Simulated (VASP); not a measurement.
OSZICAR of a VASP run on GaAs (zinc blende):

OSZICAR:
```
       N       E                     dE             d eps       ncg     rms          rms(c)
DAV:   1     0.815522492004E+02    0.81552E+02   -0.92900E+03   926   0.199E+03
DAV:   2    -0.344716417444E+01   -0.84999E+02   -0.81547E+02   990   0.341E+02
DAV:   3    -0.948203708628E+01   -0.60349E+01   -0.59680E+01  1125   0.761E+01
DAV:   4    -0.957222567932E+01   -0.90189E-01   -0.90159E-01  1062   0.102E+01
DAV:   5    -0.957371018997E+01   -0.14845E-02   -0.14845E-02  1113   0.115E+00    0.382E+00
DAV:   6    -0.932773884203E+01    0.24597E+00   -0.29545E-01  1445   0.126E+01    0.228E+00
DAV:   7    -0.926277293440E+01    0.64966E-01   -0.12119E-01  1133   0.323E+00    0.550E-01
DAV:   8    -0.926020286837E+01    0.25701E-02   -0.12699E-02  1070   0.156E+00    0.203E-01
DAV:   9    -0.926008103233E+01    0.12184E-03   -0.92552E-04  1070   0.299E-01    0.360E-02
DAV:  10    -0.926007279284E+01    0.82395E-05   -0.74182E-05  1211   0.160E-01    0.176E-02
DAV:  11    -0.926007662270E+01   -0.38299E-05   -0.10499E-05  1115   0.532E-02    0.490E-03
DAV:  12    -0.926007644918E+01    0.17351E-06   -0.73926E-07   585   0.155E-02
   1 F= -.46463317E+01 E0= -.46463317E+01  d E =-.464633E+01
```

Problem. Which electronic solver shows in the log?

Solution. It is blocked Davidson (ALGO = Normal, or the opening steps of other solvers). The INCAR had ALGO = Normal.

Problem. Can the final energy be trusted as converged?

Solution. The run converged. It stopped with EDIFF = 1E-6, NELM = 100, NSW = 40 and EDIFFG = -0.02 after 1 ionic step (LDA (Ceperley-Alder, Perdew-Zunger), plane waves, VASP's LDA PAW potentials (set 64)).

The compound is GaAs in the zinc blende structure. This run itself is a relaxation under an external pressure of 20 GPa (PSTRESS = 200), so F in the last line is the enthalpy E + pV (-4.646 eV), while the last DAV line gives the energy E without pV (-9.260 eV).
